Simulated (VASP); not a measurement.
Level of theory: r2SCAN meta-GGA, VASP's PBE PAW potentials (set 64) (plane waves; VASP).

Input for VASP

POSCAR:
```
NaNbO3
1
    3.9463952798     0.0000000000    -0.0000000000
   -0.0000000000     3.9463952798    -0.0000000000
   -0.0000000000     0.0000000000     3.9463952798
Na Nb O
1 1 3
Direct
  0.0000000000   0.0000000000   0.0000000000
  0.5000000000   0.5000000000   0.5000000000
  0.5000000000   0.5000000000   0.0000000000
  0.0000000000   0.5000000000   0.5000000000
  0.5000000000   0.0000000000   0.5000000000
```

### INCAR
```
SYSTEM = NaNbO3
PREC = Accurate; ENCUT = 520; LREAL = .FALSE.
LASPH = .TRUE.; NBANDS = 69
EDIFF = 1E-7; NELM = 100; ALGO = Normal
LMAXMIX = 4; LMIXTAU = .TRUE.
ISMEAR = 0; SIGMA = 0.01
METAGGA = R2SCAN
LWAVE = .FALSE.; LCHARG = .FALSE.; NEDOS = 1001
LOPTICS = .TRUE.; LPEAD = .TRUE.; CSHIFT = 0.1
```

KPOINTS:
```
kpoints
0
G
7 7 7
0 0 0
```

POTCAR, in this order: Na_pv Nb_sv O (PBE.64 set). Program: vasp_std.

What VASP printed:

File OUTCAR:
```
 ion  position               nearest neighbor table
   1  0.000  0.000  0.000-
   2  0.500  0.500  0.500-   3 1.97   4 1.97   5 1.97   3 1.97   5 1.97   4 1.97
   3  0.500  0.500  0.000-   2 1.97   2 1.97
   4  0.000  0.500  0.500-   2 1.97   2 1.97
   5  0.500  0.000  0.500-   2 1.97   2 1.97
  LATTYP: Found a simple cubic cell.
 ALAT       =     3.9463952798
 Subroutine PRICEL returns:
 Original cell was already a primitive cell.
 Subroutine GETGRP returns: Found 48 space group operations
The static configuration has the point symmetry O_h .
The dynamic configuration has the point symmetry O_h .
 Subroutine INISYM returns: Found 48 space group operations
 Subroutine IBZKPT returns following result:
 Found     20 irreducible k-points:

 Following reciprocal coordinates:
            Coordinates               Weight
  0.000000  0.000000  0.000000      1.000000
  0.142857  0.000000  0.000000      6.000000
  0.285714  0.000000  0.000000      6.000000
  0.428571  0.000000  0.000000      6.000000
  0.142857  0.142857  0.000000     12.000000
  0.285714  0.142857  0.000000     24.000000
...
```

**OSZICAR**
```
       N       E                     dE             d eps       ncg     rms          rms(c)
DAV:   1     0.382000029646E+03    0.38200E+03   -0.15700E+04  2840   0.639E+02
DAV:   2    -0.433722752295E+02   -0.42537E+03   -0.38826E+03  2800   0.240E+02
DAV:   3    -0.793697340872E+02   -0.35997E+02   -0.34739E+02  3812   0.677E+01
DAV:   4    -0.813633074183E+02   -0.19936E+01   -0.19551E+01  4024   0.123E+01
DAV:   5    -0.813903627950E+02   -0.27055E-01   -0.27044E-01  3416   0.147E+00    0.196E+01
DAV:   6    -0.616700921212E+02    0.19720E+02   -0.45565E+00  3915   0.183E+01    0.421E+00
DAV:   7    -0.592081252355E+02    0.24620E+01   -0.14391E+00  3096   0.448E+00    0.288E+00
DAV:   8    -0.638001329787E+02   -0.45920E+01   -0.54420E-01  2910   0.329E+00    0.106E+00
DAV:   9    -0.597623326485E+02    0.40378E+01   -0.33380E-01  2843   0.242E+00    0.509E-01
DAV:  10    -0.599957506952E+02   -0.23342E+00   -0.51128E-02  2810   0.962E-01    0.352E-01
DAV:  11    -0.599882633182E+02    0.74874E-02   -0.19745E-03  3587   0.186E-01    0.317E-01
DAV:  12    -0.600134394566E+02   -0.25176E-01   -0.21724E-03  2885   0.192E-01    0.227E-01
DAV:  13    -0.600077991491E+02    0.56403E-02   -0.10871E-02  2907   0.456E-01    0.694E-02
DAV:  14    -0.600206249426E+02   -0.12826E-01   -0.48686E-03  2860   0.284E-01    0.728E-02
DAV:  15    -0.600207605173E+02   -0.13557E-03   -0.10185E-04  3208   0.457E-02    0.534E-02
DAV:  16    -0.600209582965E+02   -0.19778E-03   -0.70245E-05  2935   0.390E-02    0.302E-02
DAV:  17    -0.600209539368E+02    0.43597E-05   -0.11701E-05  3232   0.145E-02    0.226E-02
DAV:  18    -0.600209820700E+02   -0.28133E-04   -0.12437E-05  2945   0.155E-02    0.108E-02
DAV:  19    -0.600209854512E+02   -0.33812E-05   -0.98350E-07  3568   0.400E-03    0.818E-03
DAV:  20    -0.600209856307E+02   -0.17953E-06   -0.36400E-07  2948   0.266E-03    0.575E-03
DAV:  21    -0.600209854214E+02    0.20929E-06   -0.47122E-07  2987   0.322E-03    0.165E-03
DAV:  22    -0.600209854471E+02   -0.25711E-07   -0.54968E-08  2896   0.104E-03
   1 F= -.60020985E+02 E0= -.60020985E+02  d E =-.264406E-27
 imaginary and real dielectric function
```

OUTCAR:
```
------------------------ aborting loop because EDIFF is reached ----------------------------------------
  FORCE on cell =-STRESS in cart. coord.  units (eV):
  Direction    XX          YY          ZZ          XY          YZ          ZX
  --------------------------------------------------------------------------------------
  Total        0.0014704      0.0014704      0.0014704     -0.0000000      0.0000000     -0.0000000
  in kB        0.0383317      0.0383317      0.0383317     -0.0000000      0.0000000     -0.0000000
  external PRESSURE =       0.0383317 kB  Pullay stress =       0.0000000 kB
  volume of cell :       61.46
      direct lattice vectors                 reciprocal lattice vectors
     3.946395280  0.000000000  0.000000000     0.253395803  0.000000000  0.000000000
     0.000000000  3.946395280  0.000000000     0.000000000  0.253395803  0.000000000
     0.000000000  0.000000000  3.946395280     0.000000000  0.000000000  0.253395803
 POSITION                                       TOTAL-FORCE (eV/Angst)
 -----------------------------------------------------------------------------------
      0.00000      0.00000      0.00000         0.000000      0.000000      0.000000
      1.97320      1.97320      1.97320         0.000000      0.000000      0.000000
      1.97320      1.97320      0.00000         0.000000      0.000000      0.000000
      0.00000      1.97320      1.97320         0.000000      0.000000      0.000000
      1.97320      0.00000      1.97320         0.000000      0.000000      0.000000
 -----------------------------------------------------------------------------------
    total drift:                                0.000000      0.000000     -0.000000
  FREE ENERGIE OF THE ION-ELECTRON SYSTEM (eV)
  ---------------------------------------------------
  free  energy   TOTEN  =       -60.0209854471 eV

  energy  without entropy=      -60.0209854471  energy(sigma->0) =      -60.02098545

 plasma frequency squared (from intraband transitions) (eV^2)
  --------------------------------------------------------------------------------------
       0.000       0.000       0.000
       0.000       0.000       0.000
       0.000       0.000       0.000

 plasma frequency squared (from interband transitions, int dw w eps(2)(w)) (eV^2)
  --------------------------------------------------------------------------------------
     627.193       0.000       0.000      -0.000      -0.000       0.000
       0.000       0.000     627.193       0.000       0.000      -0.000
      -0.000      -0.000       0.000       0.000     627.193       0.000
```
(Selected blocks of OUTCAR.)

The dielectric response may not be converged in the k-mesh; for small gaps it tends to come out too large.

The structure comes from a computed database's NaNbO3 entry (Pm-3m); how it stands against other phases isn't given here. It was relaxed first.
